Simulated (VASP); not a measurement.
Calculation: PBE GGA, VASP's PBE PAW potentials (set 64) (plane waves; VASP).

Input for VASP

### INCAR
```
ALGO = Fast
EDIFF = 1E-5
EDIFFG = -0.03
ENCUT = 400
GGA = PE
IBRION = 2
ISIF = 2
ISMEAR = 0
ISYM = 0
LASPH = T
LCHARG = F
LREAL = Auto
LWAVE = T
NELECT = 254.0
NELM = 100
NELMIN = 4
NSW = 60
PREC = Normal
SIGMA = 0.05
SYSTEM = CSi63
```

File POSCAR:
```
CSi63
1.0
 10.9370747004   0.0000000000   0.0000000000
  0.0000000000  10.9370747004   0.0000000000
  0.0000000000   0.0000000000  10.9370747004
Si C
63 1
direct
  0.5000000000   0.0000000000   0.0000000000
  0.6250000000   0.1250000000   0.1250000000
  0.7500000000   0.2500000000   0.0000000000
  0.8750000000   0.3750000000   0.1250000000
  0.7500000000   0.0000000000   0.2500000000
  0.8750000000   0.1250000000   0.3750000000
  0.0000000000   0.0000000000   0.0000000000
  0.1250000000   0.1250000000   0.1250000000
  0.2500000000   0.2500000000   0.0000000000
  0.3750000000   0.3750000000   0.1250000000
  0.5000000000   0.5000000000   0.0000000000
  0.6250000000   0.6250000000   0.1250000000
  0.7500000000   0.7500000000   0.0000000000
  0.8750000000   0.8750000000   0.1250000000
  0.2500000000   0.0000000000   0.2500000000
  0.3750000000   0.1250000000   0.3750000000
  0.5000000000   0.2500000000   0.2500000000
  0.6205650000   0.3716820000   0.3763380000
  0.7500000000   0.5000000000   0.2500000000
  0.8750000000   0.6250000000   0.3750000000
  0.5000000000   0.0000000000   0.5000000000
  0.6250000000   0.1250000000   0.6250000000
  0.7500000000   0.2500000000   0.5000000000
  0.8750000000   0.3750000000   0.6250000000
  0.7500000000   0.0000000000   0.7500000000
  0.8750000000   0.1250000000   0.8750000000
  0.0000000000   0.5000000000   0.0000000000
  0.1250000000   0.6250000000   0.1250000000
  0.2500000000   0.7500000000   0.0000000000
  0.3750000000   0.8750000000   0.1250000000
  0.0000000000   0.2500000000   0.2500000000
  0.1250000000   0.3750000000   0.3750000000
  0.2500000000   0.5000000000   0.2500000000
  0.3707220000   0.6222230000   0.3728170000
  0.5000000000   0.7500000000   0.2500000000
  0.6250000000   0.8750000000   0.3750000000
  0.0000000000   0.0000000000   0.5000000000
  0.1250000000   0.1250000000   0.6250000000
  0.2500000000   0.2500000000   0.5000000000
  0.3782640000   0.3704940000   0.6215440000
  0.6276300000   0.6222560000   0.6244680000
  0.7500000000   0.7500000000   0.5000000000
  0.8750000000   0.8750000000   0.6250000000
  0.2500000000   0.0000000000   0.7500000000
  0.3750000000   0.1250000000   0.8750000000
  0.5000000000   0.2500000000   0.7500000000
  0.6250000000   0.3750000000   0.8750000000
  0.7500000000   0.5000000000   0.7500000000
  0.8750000000   0.6250000000   0.8750000000
  0.0000000000   0.7500000000   0.2500000000
  0.1250000000   0.8750000000   0.3750000000
  0.0000000000   0.5000000000   0.5000000000
  0.1250000000   0.6250000000   0.6250000000
  0.2500000000   0.7500000000   0.5000000000
  0.3750000000   0.8750000000   0.6250000000
  0.0000000000   0.2500000000   0.7500000000
  0.1250000000   0.3750000000   0.8750000000
  0.2500000000   0.5000000000   0.7500000000
  0.3750000000   0.6250000000   0.8750000000
  0.5000000000   0.7500000000   0.7500000000
  0.6250000000   0.8750000000   0.8750000000
  0.0000000000   0.7500000000   0.7500000000
  0.1250000000   0.8750000000   0.8750000000
  0.4980750000   0.5003670000   0.4964480000
```

File KPOINTS:
```
Automatic mesh
0
Gamma
1 1 1
0 0 0
```

POTCAR, in this order: Si C (PBE.64 set). Program: vasp_gam.

Output

File OSZICAR:
```
...
RMM:   9    -0.353527200991E+03    0.19254E-05   -0.75458E-05   270   0.189E-02
   3 F= -.35352720E+03 E0= -.35349188E+03  d E =-.147641E+01
       N       E                     dE             d eps       ncg     rms          rms(c)
DAV:   1    -0.353794129725E+03   -0.26693E+00   -0.11529E+01   360   0.670E+00    0.152E+00
RMM:   2    -0.353886441787E+03   -0.92312E-01   -0.10270E+00   320   0.199E+00    0.752E-01
RMM:   3    -0.353896368023E+03   -0.99262E-02   -0.17924E-01   333   0.878E-01    0.555E-01
RMM:   4    -0.353893024052E+03    0.33440E-02   -0.89568E-02   334   0.434E-01    0.268E-01
RMM:   5    -0.353890924020E+03    0.21000E-02   -0.74708E-03   350   0.179E-01    0.181E-01
RMM:   6    -0.353891449919E+03   -0.52590E-03   -0.27444E-02   351   0.148E-01    0.171E-01
RMM:   7    -0.353890267201E+03    0.11827E-02   -0.57302E-03   334   0.770E-02    0.242E-02
RMM:   8    -0.353890289671E+03   -0.22470E-04   -0.29943E-04   312   0.315E-02    0.914E-03
RMM:   9    -0.353890297610E+03   -0.79388E-05   -0.11640E-04   239   0.143E-02    0.802E-03
RMM:  10    -0.353890297137E+03    0.47256E-06   -0.12348E-05   202   0.667E-03
   4 F= -.35389030E+03 E0= -.35385647E+03  d E =-.363096E+00
       N       E                     dE             d eps       ncg     rms          rms(c)
DAV:   1    -0.353900448912E+03   -0.10151E-01   -0.79609E-01   360   0.176E+00    0.381E-01
RMM:   2    -0.353907372712E+03   -0.69238E-02   -0.76930E-02   320   0.537E-01    0.206E-01
RMM:   3    -0.353907960556E+03   -0.58784E-03   -0.12890E-02   335   0.234E-01    0.157E-01
RMM:   4    -0.353907707500E+03    0.25306E-03   -0.74154E-03   334   0.119E-01    0.853E-02
RMM:   5    -0.353907516338E+03    0.19116E-03   -0.56675E-04   336   0.487E-02    0.561E-02
RMM:   6    -0.353907590304E+03   -0.73966E-04   -0.27728E-03   348   0.464E-02    0.561E-02
RMM:   7    -0.353907464899E+03    0.12541E-03   -0.31510E-04   262   0.208E-02    0.220E-02
RMM:   8    -0.353907456738E+03    0.81610E-05   -0.11036E-04   236   0.118E-02    0.490E-03
RMM:   9    -0.353907457219E+03   -0.48032E-06   -0.20094E-05   189   0.551E-03
   5 F= -.35390746E+03 E0= -.35387405E+03  d E =-.380256E+00
       N       E                     dE             d eps       ncg     rms          rms(c)
DAV:   1    -0.354005078718E+03   -0.97622E-01   -0.32542E+00   328   0.343E+00    0.980E-01
RMM:   2    -0.354022466935E+03   -0.17388E-01   -0.20177E-01   320   0.100E+00    0.370E-01
RMM:   3    -0.354023924868E+03   -0.14579E-02   -0.30601E-02   323   0.446E-01    0.162E-01
RMM:   4    -0.354024268671E+03   -0.34380E-03   -0.63089E-03   339   0.198E-01    0.888E-02
RMM:   5    -0.354024367823E+03   -0.99151E-04   -0.11340E-03   348   0.808E-02    0.322E-02
RMM:   6    -0.354024392617E+03   -0.24794E-04   -0.22047E-04   324   0.356E-02    0.936E-03
RMM:   7    -0.354024397247E+03   -0.46298E-05   -0.49838E-05   249   0.157E-02
   6 F= -.35402440E+03 E0= -.35399468E+03  d E =-.116940E+00
       N       E                     dE             d eps       ncg     rms          rms(c)
DAV:   1    -0.354027076187E+03   -0.26836E-02   -0.13122E-01   376   0.693E-01    0.197E-01
RMM:   2    -0.354027802331E+03   -0.72614E-03   -0.83222E-03   320   0.204E-01    0.748E-02
RMM:   3    -0.354027865782E+03   -0.63452E-04   -0.12659E-03   323   0.913E-02    0.319E-02
RMM:   4    -0.354027881088E+03   -0.15306E-04   -0.25881E-04   338   0.404E-02    0.175E-02
RMM:   5    -0.354027885029E+03   -0.39409E-05   -0.43739E-05   246   0.165E-02
   7 F= -.35402789E+03 E0= -.35399893E+03  d E =-.120428E+00
       N       E                     dE             d eps       ncg     rms          rms(c)
DAV:   1    -0.354045946731E+03   -0.18066E-01   -0.63620E-01   328   0.156E+00    0.464E-01
RMM:   2    -0.354047534511E+03   -0.15878E-02   -0.35772E-02   320   0.423E-01    0.173E-01
RMM:   3    -0.354047747680E+03   -0.21317E-03   -0.64317E-03   326   0.193E-01    0.703E-02
RMM:   4    -0.354047802929E+03   -0.55249E-04   -0.11093E-03   342   0.847E-02    0.400E-02
RMM:   5    -0.354047817761E+03   -0.14832E-04   -0.21917E-04   334   0.359E-02    0.201E-02
RMM:   6    -0.354047820496E+03   -0.27349E-05   -0.47453E-05   252   0.158E-02
   8 F= -.35404782E+03 E0= -.35402333E+03  d E =-.199355E-01
       N       E                     dE             d eps       ncg     rms          rms(c)
DAV:   1    -0.354048619398E+03   -0.80164E-03   -0.44352E-02   368   0.411E-01    0.122E-01
RMM:   2    -0.354048746525E+03   -0.12713E-03   -0.24916E-03   320   0.112E-01    0.453E-02
RMM:   3    -0.354048763537E+03   -0.17013E-04   -0.44783E-04   325   0.514E-02    0.185E-02
RMM:   4    -0.354048767962E+03   -0.44251E-05   -0.80149E-05   320   0.227E-02
   9 F= -.35404877E+03 E0= -.35402560E+03  d E =-.208829E-01
       N       E                     dE             d eps       ncg     rms          rms(c)
DAV:   1    -0.354061515331E+03   -0.12752E-01   -0.37750E-01   320   0.118E+00    0.414E-01
RMM:   2    -0.354059941244E+03    0.15741E-02   -0.17902E-02   320   0.303E-01    0.182E-01
RMM:   3    -0.354059446273E+03    0.49497E-03   -0.43703E-03   320   0.143E-01    0.463E-02
RMM:   4    -0.354059487263E+03   -0.40990E-04   -0.65598E-04   334   0.614E-02    0.332E-02
RMM:   5    -0.354059493319E+03   -0.60556E-05   -0.15601E-04   326   0.303E-02    0.147E-02
RMM:   6    -0.354059494812E+03   -0.14934E-05   -0.35167E-05   232   0.139E-02
  10 F= -.35405949E+03 E0= -.35404473E+03  d E =-.107269E-01
       N       E                     dE             d eps       ncg     rms          rms(c)
DAV:   1    -0.354062661020E+03   -0.31677E-02   -0.31221E-01   352   0.108E+00    0.304E-01
RMM:   2    -0.354063159976E+03   -0.49896E-03   -0.15219E-02   320   0.278E-01    0.141E-01
RMM:   3    -0.354062947910E+03    0.21207E-03   -0.28308E-03   323   0.126E-01    0.461E-02
RMM:   4    -0.354062976333E+03   -0.28423E-04   -0.50880E-04   337   0.554E-02    0.278E-02
RMM:   5    -0.354062980938E+03   -0.46056E-05   -0.96961E-05   316   0.243E-02
  11 F= -.35406298E+03 E0= -.35405586E+03  d E =-.142130E-01
       N       E                     dE             d eps       ncg     rms          rms(c)
DAV:   1    -0.354064106861E+03   -0.11305E-02   -0.44011E-01   328   0.130E+00    0.310E-01
RMM:   2    -0.354065276802E+03   -0.11699E-02   -0.17499E-02   320   0.294E-01    0.143E-01
RMM:   3    -0.354065165242E+03    0.11156E-03   -0.28601E-03   323   0.134E-01    0.514E-02
RMM:   4    -0.354065188145E+03   -0.22903E-04   -0.54198E-04   333   0.591E-02    0.287E-02
RMM:   5    -0.354065194306E+03   -0.61609E-05   -0.95984E-05   321   0.241E-02
  12 F= -.35406519E+03 E0= -.35406358E+03  d E =-.221337E-02
       N       E                     dE             d eps       ncg     rms          rms(c)
DAV:   1    -0.354066270095E+03   -0.10820E-02   -0.52933E-02   336   0.461E-01    0.106E-01
RMM:   2    -0.354066440925E+03   -0.17083E-03   -0.21788E-03   320   0.102E-01    0.464E-02
RMM:   3    -0.354066442305E+03   -0.13799E-05   -0.32925E-04   323   0.460E-02    0.162E-02
RMM:   4    -0.354066445720E+03   -0.34145E-05   -0.60019E-05   295   0.202E-02
  13 F= -.35406645E+03 E0= -.35406352E+03  d E =-.346478E-02
       N       E                     dE             d eps       ncg     rms          rms(c)
DAV:   1    -0.354069193318E+03   -0.27510E-02   -0.92706E-02   320   0.586E-01    0.154E-01
RMM:   2    -0.354069596012E+03   -0.40269E-03   -0.48953E-03   320   0.155E-01    0.652E-02
RMM:   3    -0.354069610455E+03   -0.14442E-04   -0.79199E-04   323   0.704E-02    0.260E-02
RMM:   4    -0.354069618269E+03   -0.78145E-05   -0.15185E-04   331   0.311E-02    0.145E-02
RMM:   5    -0.354069619881E+03   -0.16121E-05   -0.25591E-05   206   0.124E-02
  14 F= -.35406962E+03 E0= -.35406597E+03  d E =-.317416E-02
```

### OUTCAR
```
------------------------ aborting loop because EDIFF is reached ----------------------------------------
  FORCE on cell =-STRESS in cart. coord.  units (eV):
  Direction    XX          YY          ZZ          XY          YZ          ZX
  --------------------------------------------------------------------------------------
  Total      -27.7392490    -27.5855120    -27.7573037     -4.9315326      4.9545670      5.1114084
  in kB      -33.9704849    -33.7822131    -33.9925953     -6.0393327      6.0675415      6.2596152
  external PRESSURE =     -33.9150978 kB  Pullay stress =       0.0000000 kB
  volume of cell :     1308.29
      direct lattice vectors                 reciprocal lattice vectors
    10.937074700  0.000000000  0.000000000     0.091432127  0.000000000  0.000000000
     0.000000000 10.937074700  0.000000000     0.000000000  0.091432127  0.000000000
     0.000000000  0.000000000 10.937074700     0.000000000  0.000000000  0.091432127
 POSITION                                       TOTAL-FORCE (eV/Angst)
 -----------------------------------------------------------------------------------
      5.47144      0.00545     10.92766         0.000835     -0.006984     -0.002683
      6.81929      1.38826      1.40587         0.012447     -0.004085     -0.002970
      8.20686      2.74298     10.93476         0.005509     -0.012871     -0.007532
      9.53261      4.10038      1.40264         0.005244     -0.021676     -0.006547
      8.20585      0.01081      2.72964         0.004790     -0.001733     -0.009595
      9.52696      1.39031      4.11632         0.008382     -0.008179     -0.014687
      0.00716      0.00759     10.92896         0.003996     -0.008677     -0.001385
      1.36025      1.35737      1.37514        -0.005466      0.003034     -0.011056
      2.74304      2.74108     10.92031        -0.004211     -0.004248      0.002140
      4.08835      4.08801      1.37749        -0.008714     -0.008230     -0.006615
      5.47717      5.47621     10.92767         0.000951     -0.001306      0.001090
      6.82826      6.82608      1.38035         0.001752      0.002417     -0.002983
      8.20759      8.20573     10.92442         0.001216      0.004604     -0.004472
      9.56308      9.56144      1.37366        -0.002681      0.009258      0.000400
      2.74453     10.93510      2.72818        -0.002335      0.004684     -0.012470
      4.09019      1.36057      4.10683        -0.005600     -0.011864     -0.003319
      5.46687      2.80591      2.79099         0.012319     -0.012789     -0.008633
      6.63266      4.28755      4.29890         0.009492     -0.004930     -0.000527
      8.14664      5.47251      2.78788         0.009831     -0.001426     -0.006566
      9.55515      6.82527      4.10711         0.000599      0.005619     -0.004987
      5.47736      0.00715      5.45831        -0.001272     -0.004965     -0.000276
      6.82913      1.36038      6.84516         0.000882     -0.006710      0.006918
      8.14146      2.80786      5.46812         0.012479     -0.009977     -0.015121
      9.55738      4.08788      6.84625         0.008614     -0.005855      0.011440
      8.20831     10.93549      8.19111         0.006762      0.004602      0.004081
      9.56085      1.35752      9.57578         0.010095     -0.000929      0.006038
      0.00530      5.47078     10.92745        -0.002367      0.000827      0.000389
      1.38931      6.81849      1.40473        -0.007675      0.015146     -0.002396
      2.74475      8.20457     10.93340        -0.006182      0.007116     -0.005924
      4.10195      9.52927      1.40235        -0.020257      0.012751     -0.011070
      0.00014      2.74258      2.72854         0.008462     -0.007329     -0.004789
      1.36243      4.08854      4.10753        -0.012714     -0.006433     -0.003921
      2.80585      5.46756      2.79094        -0.011579     -0.000245     -0.010367
      4.28656      6.63353      4.29892        -0.002252      0.010503     -0.006169
      5.47419      8.14497      2.78844         0.001985      0.009868     -0.012476
      6.82704      9.55333      4.10816         0.005416      0.000054     -0.008261
      0.00527      0.00658      5.46405        -0.000686     -0.002818     -0.002242
      1.39186      1.38905      6.83022        -0.010419     -0.001976      0.009634
      2.80427      2.80256      5.45196        -0.006528     -0.006981      0.008406
      4.29055      4.28832      6.64299         0.001101     -0.000420      0.001664
      6.63317      6.63235      6.64335         0.015633      0.014939      0.014148
      8.14703      8.14533      5.46028         0.014286      0.004906      0.006013
      9.53297      9.52936      6.83433         0.010954      0.008710      0.011891
      2.74432      0.01197      8.19173        -0.009942      0.002781      0.007012
      4.10654      1.39052      9.54137        -0.015996     -0.008834      0.015695
      5.48457      2.80417      8.12933        -0.008690     -0.007058      0.009075
      6.82854      4.08972      9.57235         0.002265     -0.004426      0.009368
      8.14280      5.46812      8.12589         0.006276      0.001685      0.008127
      9.52816      6.81920      9.54352         0.006144      0.014272      0.013165
      0.01182      8.20509      2.72860        -0.001362      0.005121     -0.006389
      1.38875      9.52843      4.11501        -0.007321      0.004407     -0.009533
      0.00809      5.47625      5.45874        -0.001740     -0.001372      0.000467
      1.36419      6.82587      6.84546        -0.013183      0.004679      0.008007
      2.80659      8.14296      5.46583        -0.006825      0.005189      0.000623
      4.09054      9.55487      6.84496        -0.014538      0.007679      0.015360
      0.01453      2.74127      8.19251        -0.003530     -0.008084      0.004743
      1.39026      4.10328      9.54445        -0.005878     -0.011895      0.007118
      2.80411      5.47777      8.13056        -0.001928      0.005609      0.003600
      4.09093      6.82469      9.57044        -0.009001      0.005234      0.009901
      5.47022      8.14176      8.12682        -0.001750      0.001953      0.003901
      6.82128      9.52715      9.54488         0.006872      0.006922      0.012679
      0.00239      8.20590      8.19253         0.004861      0.004179     -0.001276
      1.35957      9.56042      9.57760        -0.000075      0.012642      0.000487
      5.47695      5.47884      5.45324         0.012244      0.003915     -0.006341
 -----------------------------------------------------------------------------------
    total drift:                               -0.002240     -0.014371     -0.023988
  FREE ENERGIE OF THE ION-ELECTRON SYSTEM (eV)
  ---------------------------------------------------
  free  energy   TOTEN  =      -354.0696198811 eV

  energy  without entropy=     -354.0623200616  energy(sigma->0) =     -354.06596997

 reached required accuracy - stopping structural energy minimisation
```
(Selected blocks of OUTCAR.)

CONTCAR:
```
CSi63
   1.00000000000000
    10.9370747004000002    0.0000000000000000    0.0000000000000000
     0.0000000000000000   10.9370747004000002    0.0000000000000000
     0.0000000000000000    0.0000000000000000   10.9370747004000002
  Si              C
    63     1
Direct
     0.5002656882365917    0.0004983605026802    0.9991393823228728
     0.6235023880606593    0.1269312087392854    0.1285412666767969
     0.7503703595150841    0.2507969102271945    0.9997881894864554
     0.8715866355703280    0.3749061025380815    0.1282459794295048
     0.7502786093058055    0.0009879259640058    0.2495771101829660
     0.8710701922433132    0.1271188665478308    0.3763636372148441
     0.0006549478432934    0.0006943479458156    0.9992583030003355
     0.1243705127548109    0.1241074873178824    0.1257315824443004
     0.2508017698690766    0.2506229724049344    0.9984673518583657
     0.3738064028394860    0.3737754889722349    0.1259468564115588
     0.5007888724737408    0.5007016319785453    0.9991399626358830
     0.6243221186826231    0.6241230585067674    0.1262081872514088
     0.7504373002804728    0.7502674205572474    0.9988427372981679
     0.8743724888126748    0.8742223988784820    0.1255967836667828
     0.2509380812796489    0.9998197674923543    0.2494429203018352
     0.3739746823350019    0.1243997031216393    0.3754963205173645
     0.4998474042951147    0.2565503191133895    0.2551857541907209
     0.6064379720703175    0.3920193790456851    0.3930577776247216
     0.7448650191968694    0.5003629423163896    0.2549021960032638
     0.8736477505607562    0.6240492707804325    0.3755216160692191
     0.5008069789059982    0.0006539907658918    0.4990646143209666
     0.6244020043824794    0.1243824620730160    0.6258679015360848
     0.7443908287777434    0.2567286111529323    0.4999618588498678
     0.8738516701230625    0.3737639052771528    0.6259675000957630
     0.7505028420140186    0.9998547725044498    0.7489306008129117
     0.8741689569363563    0.1241208153067925    0.8755340622112651
     0.0004842888103835    0.5002050527252437    0.9991201643660869
     0.1270278954226016    0.6234291669130940    0.1284375417907710
     0.2509579551702722    0.7501611069800428    0.9996640863262074
     0.3750495830952825    0.8712815369177195    0.1282200760517616
     0.0000128040812894    0.2507600710831380    0.2494766085952988
     0.1245702077457111    0.3738239622720732    0.3755602768198951
     0.2565448487908964    0.4999102103644896    0.2551817609662258
     0.3919291818441898    0.6065174879350820    0.3930597691301379
     0.5005168579286482    0.7447122256211799    0.2549526190089166
     0.6242107543254408    0.8734814755770942    0.3756178925633115
     0.0004817545643373    0.0006016626852596    0.4995899888404039
     0.1272604304103746    0.1270041443320252    0.6245012637226796
     0.2564005692263022    0.2562437476307855    0.4984841132421330
     0.3922939709789384    0.3920905487589325    0.6073828284645637
     0.6064845282194851    0.6064102288895128    0.6074159601904768
     0.7449003648222432    0.7447450548537807    0.4992446044128666
     0.8716196367657415    0.8712894214683846    0.6248772598458890
     0.2509191044803693    0.0010944681077689    0.7489873104579386
     0.3754700912263979    0.1271382431689719    0.8723878834974231
     0.5014662975278346    0.2563910858753966    0.7432819545564315
     0.6243475590885597    0.3739318400731001    0.8752199219071483
     0.7445136671391037    0.4999620062829134    0.7429678321398816
     0.8711800897691611    0.6234937529304307    0.8725846252950886
     0.0010810544561988    0.7502085113119096    0.2494813386206156
     0.1269761969681657    0.8712049294084616    0.3762440830634717
     0.0007399719470760    0.5007055957435104    0.4991044543951297
     0.1247307066121905    0.6241035400346910    0.6258953734958903
     0.2566127533377615    0.7445277482531857    0.4997523955041469
     0.3740066571196302    0.8736217425887941    0.6258487963201427
     0.0013282726660663    0.2506400414316327    0.7490582070254717
     0.1271140456118649    0.3751714738817696    0.8726694341432344
     0.2563859363218461    0.5008439654915822    0.7433945796561926
     0.3740423535860094    0.6239955370404167    0.8750458326075293
     0.5001536417072212    0.7444179928917767    0.7430527480195267
     0.6236838261495241    0.8710875702237851    0.8727090896314676
     0.0002183910180986    0.7502825058739256    0.7490605871305288
     0.1243081467932076    0.8741299480319794    0.8757003394600884
     0.5007691269062531    0.5009422763150443    0.4986009463207944
```

The cell was held fixed and only the atoms relaxed. It is charged, with a uniform compensating background, so its pressure depends on the reference of the potential and does not measure the strain from the defect. The supercell is sampled at Γ alone, which is coarse: total energies, pressure and levels can be off, energies of defects by several tenths of an eV.

The cell is a supercell with a defect, built from Si (diamond): C_Si, charge +2. Carbon is isovalent with silicon and leaves no level in the gap, so the two missing electrons are holes at the top of the valence band, not a true charge state of the defect. The run is not spin-polarised, so no state with unpaired spins was tried.
